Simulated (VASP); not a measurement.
# YSi2 (I4/mmm) in VASP: notebook, part 2 of 2

VASP 6.6.1.

**3. Relaxation of cell and atoms, r2SCAN**

This run uses another cell than the first one, of 18.78 Å³/atom.

POSCAR reads:

```
YSi2
1.0
    0.0000000000      3.4745840000      0.0000000000
    3.4745840000      0.0000000000      0.0000000000
    1.7372920000      1.7372920000     -4.6676640000
Y Si
1 2
Direct
    0.0000000000      0.0000000000      0.0000000000
    0.3330000000      0.3330000000      0.3340000000
    0.6670000000      0.6670000000      0.6660000000
```

INCAR.step1 reads:

```
SYSTEM = YSi2
PREC = Accurate
ENCUT = 600
ISMEAR = -1
SIGMA = 0.1
LREAL = .False.
LASPH = .True.
NELM = 60
GGA = PE
ALGO = Normal
EDIFF = 1E-4
LWAVE = .True.
LCHARG = .False.
```

INCAR.step2 reads:

```
SYSTEM = YSi2
PREC = Accurate
ENCUT = 600
EDIFF = 1E-7
ISMEAR = -1
SIGMA = 0.1
LREAL = .False.
LASPH = .True.
NELM = 60
ALGO = Normal
ISIF = 3
LWAVE = .False.
LCHARG = .False.
METAGGA = R2SCAN
LMIXTAU = .True.
IBRION = 2
NSW = 100
EDIFFG = -0.01
ISTART = 1
```

KPOINTS reads:

```
Automatic mesh
0
Gamma
  9 9 9
  0 0 0
```

Potentials or basis: VASP PAW PBE potentials, release 64 (Y_sv, Si).

Run with:

```
$ cat potpaw_PBE.64/Y_sv/POTCAR potpaw_PBE.64/Si/POTCAR > POTCAR
$ cp INCAR.step1 INCAR
$ mpirun -np 1 vasp_std > vasp.out
$ cp INCAR.step2 INCAR
$ mpirun -np 1 vasp_std > vasp.out
```

OUTCAR:

```text
SYSTEM = YSi2
   PREC = Accurate
   ENCUT = 600
   EDIFF = 1E-7
   ISMEAR = -1
   LREAL = .False.
   LASPH = .True.
   NELM = 60
   ISIF = 3
   METAGGA = R2SCAN
   IBRION = 2
   NSW = 100
   EDIFFG = -0.01
   ISTART = 1

 ion  position               nearest neighbor table
   1  0.000  0.000  0.000-   3 2.91   3 2.91   3 2.91   2 2.91   3 2.91   2 2.91   2 2.91   2 2.91
                             2 3.11   3 3.11
   2  0.333  0.333  0.334-   3 2.90   3 2.90   3 2.90   3 2.90   1 2.91   1 2.91   1 2.91   1 2.91
                             1 3.11   3 3.12
   3  0.667  0.667  0.666-   2 2.90   2 2.90   2 2.90   2 2.90   1 2.91   1 2.91   1 2.91   1 2.91
                             1 3.11   2 3.12

  LATTYP: Found a body centered tetragonal cell.
 ALAT       =     3.4745840000
 C/A-ratio  =     2.6867469602

  Lattice vectors:

[... 381 lines left out ...]
 fundamental gap:      0.0060368508
 Fermi energy:         6.9056787712

 k-point     1 :       0.0000    0.0000    0.0000
  band No.  band energies     occupation
      1     -37.1482      2.00000
      2     -16.5363      2.00000
      3     -16.3237      2.00000
      4     -16.3237      2.00000
      5      -5.6829      2.00000
      6       2.1977      2.00000
      7       3.3246      2.00000
      8       5.5569      2.00000
      9       5.5569      2.00000
     10       6.8111      1.44039
     11       8.5661      0.00000
     12       9.9863      0.00000
     13      11.6407      0.00000
[... 354 lines left out ...]
  band No.  band energies     occupation
      1     -37.0584      2.00000
      2     -16.7699      2.00000
      3     -16.7696      2.00000
      4     -16.4016      2.00000
      5      -0.4153      2.00000
      6      -0.0138      2.00000
      7       1.5380      2.00000
      8       2.2669      2.00000
      9       3.9371      2.00000
     10       6.1157      1.99926
     11       7.0836      0.28873
     12       7.9675      0.00005
     13      10.3951      0.00000

 [... further k-points ...]
[... 5 lines left out ...]
  --------------------------------------------------------------------------------------
  -------------------------------------------------------------------------------------
  Total       -0.0296379     -0.0296379     -0.0288380      0.0000000     -0.0000000      0.0000000
  in kB       -0.8295812     -0.8295812     -0.8071905      0.0000000     -0.0000000      0.0000000
  external PRESSURE =      -0.8221177 kB  Pullay stress =       0.0000000 kB
[... 18 lines left out ...]
  FREE ENERGIE OF THE ION-ELECTRON SYSTEM (eV)
  ---------------------------------------------------
  free  energy   TOTEN  =       -38.6809672855 eV

  energy  without entropy=      -38.6159284622  energy(sigma->0) =      -38.64844787

 reached required accuracy - stopping structural energy minimisation
```

OSZICAR.step1:

```text
N       E                     dE             d eps       ncg     rms          rms(c)
DAV:   1     0.571307647263E+02    0.57131E+02   -0.96874E+03  1950   0.147E+03
DAV:   2    -0.140551112267E+02   -0.71186E+02   -0.69437E+02  2340   0.247E+02
DAV:   3    -0.175779165903E+02   -0.35228E+01   -0.34148E+01  2965   0.379E+01
DAV:   4    -0.176878541746E+02   -0.10994E+00   -0.10942E+00  2552   0.704E+00
DAV:   5    -0.176901432071E+02   -0.22890E-02   -0.22889E-02  2961   0.897E-01    0.361E+01
DAV:   6    -0.173751299106E+02    0.31501E+00   -0.76041E-01  2333   0.532E+00    0.244E+01
DAV:   7    -0.173674703325E+02    0.76596E-02   -0.66902E-01  2915   0.499E+00    0.243E+00
DAV:   8    -0.173449203031E+02    0.22550E-01   -0.10291E-01  2338   0.223E+00    0.939E-01
DAV:   9    -0.173449985509E+02   -0.78248E-04   -0.12112E-02  2943   0.820E-01    0.443E-01
DAV:  10    -0.173448776738E+02    0.12088E-03   -0.96224E-04  2420   0.217E-01    0.138E-01
DAV:  11    -0.173448775662E+02    0.10766E-06   -0.82439E-05  1454   0.100E-01
   1 F= -.17344878E+02 E0= -.17287465E+02  d E =-.114825E+00
```

Run time: 23 min. Hardware: 1 thread of Intel Xeon 6975P-C (Granite Rapids), shared host; peak memory 0.27 GiB.

What came out:

| Quantity | Value |
| --- | --- |
| Free energy | -38.6810 eV |
| Relaxed volume | 19.08 Å³/atom |
| Relaxed cell | a = 3.391 Å, b = 3.391 Å, c = 5.526 Å, α = 72.13°, β = 72.13°, γ = 90.00° |
| Space group after relaxing (to 0.1 Å) | I4/mmm (No. 139) |
| Energy gained by relaxing | 352.7 meV/atom |
| Ionic steps | 13 |
| Pressure after relaxing | -0.1 GPa |
| Largest force after relaxing | 0.009 eV/Å |
| Band gap on the k mesh | zero (an odd number of electrons rules out a gap without spin polarisation) |

Forces in eV/Å, atoms in the order of the input:
```
Y    0.000  0.000  0.000
Si   0.000  0.000  0.009
Si   0.000  0.000 -0.009
```

The path:
| step | energy change (eV) | largest force (eV/Å) | pressure (GPa) | volume (Å³) |
| --- | --- | --- | --- | --- |
| 1 | 0.0000 | 1.9021 | 6.50 | 56.35 |
| 2 | -0.3350 | 1.4429 | -4.60 | 62.79 |
| 3 | -0.3421 | 1.3875 | -5.78 | 63.77 |
| 4 | -0.6996 | 1.2074 | -5.77 | 62.23 |
| 5 | -0.8049 | 1.5293 | 2.64 | 57.69 |
| 6 | -1.0123 | 0.0707 | -3.44 | 60.01 |
| 7 | -1.0204 | 0.2169 | -2.61 | 59.57 |
| 8 | -1.0538 | 0.1374 | 1.03 | 56.73 |
| 9 | -1.0540 | 0.1430 | 0.78 | 56.91 |
| 10 | -1.0578 | 0.0102 | -0.09 | 57.20 |
| 11 | -1.0580 | 0.0360 | 0.07 | 57.14 |
| 12 | -1.0582 | 0.0159 | -0.04 | 57.22 |
| 13 | -1.0582 | 0.0092 | -0.08 | 57.24 |

Final structure:
```cif
data_structure
_symmetry_space_group_name_H-M 'P 1'
_symmetry_Int_Tables_number 1
_cell_length_a 3.3908
_cell_length_b 3.3908
_cell_length_c 5.5258
_cell_angle_alpha 72.133
_cell_angle_beta 72.133
_cell_angle_gamma 90.000
_cell_volume 57.24
loop_
_atom_site_label
_atom_site_type_symbol
_atom_site_fract_x
_atom_site_fract_y
_atom_site_fract_z
_atom_site_occupancy
Y1 Y 0.00000 0.00000 0.00000 1
Si1 Si 0.29484 0.29484 0.41032 1
Si2 Si 0.70516 0.70516 0.58968 1
```

Levels at points of the mesh, in eV from the Fermi level:
```tsv
k point	band 7	band 8	band 9	band 10	band 11	band 12
(0.00, 0.00, 0.00)	-3.58	-1.35	-1.35	-0.09	1.66	3.08
```

Caveat: the PAW data sets were made with another functional, which shifts forces and pressure a little; an odd number of electrons without spin polarisation forces a metal; a magnetic or distorted state may lie lower.
